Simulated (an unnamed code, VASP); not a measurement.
# Al26CoN27 (Co_Al): VASP beside the unnamed code, part 3 of 3

Aim: how closely do two programs agree when they are given the same cell, functional and k mesh? Of the first pair: The structure shown is the start of the unnamed-code relaxation below; VASP solves that cell, so the two are compared at the walk's first step.

VASP 6.6.1 and the unnamed code.

So far. Step 6 (VASP: single point, r2SCAN, relaxed atoms in a fixed …): The run ends at a pressure of -2.58 GPa, with forces up to 0.064 eV/Å.

### Step 9. VASP: single point, r2SCAN, relaxed atoms in a fixed cell, pair 3

Level of this step: r2SCAN, spin-polarised from a ferromagnetic start; plane waves and PAW (Al, N, Co) (VASP).

The same cell, functional and mesh now go to VASP, with its own data sets.

The input, INCAR:

```
SYSTEM = Al26CoN27
PREC = Accurate
ENCUT = 580
EDIFF = 1E-06
NELM = 200
ISMEAR = 0
SIGMA = 0.01
LREAL = Auto
ALGO = Normal
METAGGA = R2SCAN
LASPH = .TRUE.
NELECT = 223
NBANDS = 152
ISPIN = 2
MAGMOM = 0 0 0 0 0 -0 0 -0 0 -0 0 0 0 -0 0 0 0 -0 0 -0 0 0 0 -0 0 0 -0 0 0 0 0 0 0 0 0.07 0.01 0 0 0 0 0.07 0 0.07 0.05 -0 -0 0.01 -0 0 0 0.01 0 0 2.22
LMAXMIX = 4
LORBIT = 11
LWAVE = .FALSE.
LCHARG = .FALSE.
ISIF = 2
ISYM = 0
NUPDOWN = 3
GGA_COMPAT = .FALSE.
LMIXTAU = .TRUE.
NCORE = 2
```

The input, POSCAR:

```
Al26CoN27
1.0
    0.0000000000      6.5541898600      6.5541898600
    6.5541898600      0.0000000000      6.5541898600
    6.5541898600      6.5541898600      0.0000000000
Al N Co
26 27 1
Direct
    0.0005789935      0.0001423252      0.9992752557
    0.0006616146      0.0000681321      0.3335799901
    0.0003289879      0.9990908032      0.6671127822
    0.0006556524      0.3343838993      0.9992656316
    0.0001372910      0.3339147732      0.3331287352
    0.0001528675      0.3339331828      0.6665363700
    0.0003477602      0.6678587623      0.9982817900
    0.0001311957      0.6673515201      0.3331203595
    0.0000799004      0.6679872128      0.6672115605
    0.3343993056      0.0002347036      0.9994202686
    0.3341338837      0.9991409392      0.3332488868
    0.3342285577      0.9990372799      0.6671997238
    0.3341124811      0.3340588734      0.9983625636
    0.3335704057      0.3339342251      0.3331452603
    0.3342394117      0.3338657020      0.6672383727
    0.3342072828      0.6680163273      0.9982105417
    0.3342132219      0.6680279144      0.3330398455
    0.6665317951      0.0003082358      0.9994069462
    0.6663456150      0.0001533248      0.3334201265
    0.6664915719      0.0002249327      0.6672764362
    0.6663459242      0.3343354560      0.9992470876
    0.6662975758      0.3344151505      0.3335413807
    0.6653230723      0.3340574689      0.6671211183
    0.6664377371      0.6681061443      0.9993967682
    0.6652613353      0.6679002329      0.3332805107
    0.6651839346      0.6680539521      0.6671557391
    0.0836078623      0.0841449607      0.0833322662
    0.0835552742      0.0846310774      0.4165099349
    0.0835109749      0.0846897812      0.7497152716
    0.0835550597      0.4173178644      0.0838441846
    0.0836815094      0.4175172835      0.4166532775
    0.0835624415      0.4173451661      0.7497660613
    0.0834551586      0.7505896632      0.0838618900
    0.0835230275      0.7505803925      0.4165300688
    0.0695977897      0.7553304625      0.7545530040
    0.4167119071      0.0844440504      0.0835783239
    0.4167769848      0.0846981720      0.4164629452
    0.4167638714      0.0843068901      0.7497084061
    0.4167764434      0.4172978736      0.0839053334
    0.4167694279      0.4173741560      0.4165730357
    0.4215213437      0.4034649075      0.7545999443
    0.4167595327      0.7505311280      0.0834555850
    0.4215012547      0.7553730201      0.4026281739
    0.4217658410      0.7556324947      0.7548057597
    0.7503855755      0.0841643740      0.0832630901
    0.7503837207      0.0841806398      0.4164750988
    0.7506291600      0.0844598604      0.7495924860
    0.7503878891      0.4173405500      0.0833240919
    0.7508472410      0.4173365040      0.4164909700
    0.7508868861      0.4173021085      0.7497302555
    0.7506398516      0.7504510637      0.0835906183
    0.7508478629      0.7506216498      0.4164248215
    0.7504501444      0.7505134977      0.7496950151
    0.3335858082      0.6672256885      0.6665131571
```

The input, KPOINTS:

```
Points of the shifted mesh
1
Reciprocal
 0.2500000000  0.2500000000  0.2500000000 1
```

The projector-augmented-wave data sets are Al, N and Co (PBE family, release 64).

On the command line:

```
> mpirun -np 8 vasp_std
```

Numbers of over 12 decimals in the logs are rounded to 6 here.

What it wrote:

```text
[... set-up lines as in an earlier step ...]
 entering main loop
       N       E                     dE             d eps       ncg     rms          rms(c)
DAV:   1     0.109664797806E+04    0.10966E+04   -0.11186E+05   608   0.151E+03
DAV:   2    -0.486114721284E+03   -0.15828E+04   -0.15062E+04   728   0.319E+02
DAV:   3    -0.631666228457E+03   -0.14555E+03   -0.14161E+03   720   0.108E+02
DAV:   4    -0.636245093504E+03   -0.45789E+01   -0.45037E+01   728   0.218E+01
DAV:   5    -0.636408853503E+03   -0.16376E+00   -0.16311E+00   752   0.368E+00BRMIX: very serious problems
 the old and the new charge density differ
 old charge density:   222.00000 new  223.00000
    0.566E+01
DAV:   6    -0.580544429924E+03    0.55864E+02   -0.37102E+02   848   0.780E+01    0.121E+02
DAV:   7    -0.536984842349E+03    0.43560E+02   -0.13159E+02   816   0.438E+01    0.396E+01
DAV:   8    -0.513516271976E+03    0.23469E+02   -0.63999E+01   840   0.691E+01    0.287E+01
DAV:   9    -0.508642855091E+03    0.48734E+01   -0.26851E+01   880   0.183E+01    0.118E+01
[...]
DAV:  22    -0.509925825181E+03    0.34880E-05   -0.82010E-06   656   0.231E-02    0.869E-03
DAV:  23    -0.509925826912E+03   -0.17306E-05   -0.40705E-06   568   0.145E-02    0.188E-03
DAV:  24    -0.509925827909E+03   -0.99786E-06   -0.23512E-06   536   0.457E-03
   1 F= -.50992583E+03 E0= -.50992583E+03  d E =-.143080E-15  mag=     3.0000
```

OUTCAR, selected parts (step 9):

```text
  FREE ENERGIE OF THE ION-ELECTRON SYSTEM (eV)
  ---------------------------------------------------
  free  energy   TOTEN  =      -509.9258279095 eV

  energy  without entropy=     -509.9258279095  energy(sigma->0) =     -509.92582791

 magnetization (x)
# of ion       s       p       d       tot
------------------------------------------
    1        0.000   0.000   0.000   0.000
    2        0.000  -0.000   0.000   0.000
    3       -0.000  -0.000   0.000  -0.001
    4        0.000  -0.000   0.000   0.000
    5        0.000  -0.000   0.000   0.000
    6       -0.000  -0.000   0.000  -0.000
    7       -0.000  -0.000   0.000  -0.001
    8       -0.000  -0.000   0.000  -0.000
    9        0.001   0.001   0.000   0.001
   10       -0.000  -0.000   0.000  -0.000
   11       -0.000  -0.000   0.000  -0.001
   12        0.000   0.001   0.000   0.001
   13       -0.000  -0.000   0.000  -0.001
[...]
--------------------------------------------------
tot          0.046   0.381   2.286   2.712
```

The run ends at a pressure of 3.91 GPa, with forces up to 0.027 eV/Å.

### Step 10. Side by side

The two programs side by side:

```csv
quantity,unnamed code,VASP,difference
"total moment, fixed by the input (μB)",3.00,3.00,0.00
moment on Co54 (μB),2.22,2.40,-0.19
moment on N41 (μB),0.07,0.07,0.00
moment on N35 (μB),0.07,0.07,0.00
moment on N43 (μB),0.07,0.07,0.00
moment on N44 (μB),0.05,0.05,0.00
```

The largest component of a force difference here is 8 meV/Å. The cell carries a charge of -1 e against a uniform background, so its pressure also hangs on how the neutralising background is counted, and in a defect's cell a gap may be the spacing between its levels.

### Step 11. What came out

```
r.m.s. force difference (single point, r2SCAN, start cell, pair 1)                         : 1.5 % of the r.m.s. force
difference in moment on Co54 (single point, r2SCAN, relaxed atoms in a fixed cell, pair 2) : -0.18 μB
r.m.s. force difference (single point, r2SCAN, relaxed atoms in a fixed cell, pair 2)      : 9.9 meV/Å
difference in moment on Co54 (single point, r2SCAN, relaxed atoms in a fixed cell, pair 3) : -0.19 μB
```

In words: The r.m.s. force difference is 9.9 meV/Å (single point, r2SCAN, relaxed atoms in a fixed cell, pair 2), within the 12 meV/Å picked in this series as the mark of a large difference. The data sets hold unlike numbers of valence electrons (229 in the unnamed code and 221 in VASP and 231 in the unnamed code and 223 in VASP), so part of the differences may come from the potentials. 1 further pair of this series is not shown here. Such differences can come from data sets, numerical settings and the points named under the comparisons, not from the functional's error against experiment.

[Lines on the potential files, build, host, timing and source positions are cut from VASP's logs without a mark.]

[Logs are printed without paths, hosts, clocks, repeated set-up lines and the standing remarks that a program may print on its own settings, such as how far it seeks lower states.]

[Hosts, paths, dates, database ids (printed as entryN), source tags and the programs' standing remarks are cut or masked in the printed files.]

[VASP runs that did not converge can be left out without a line of their own.]
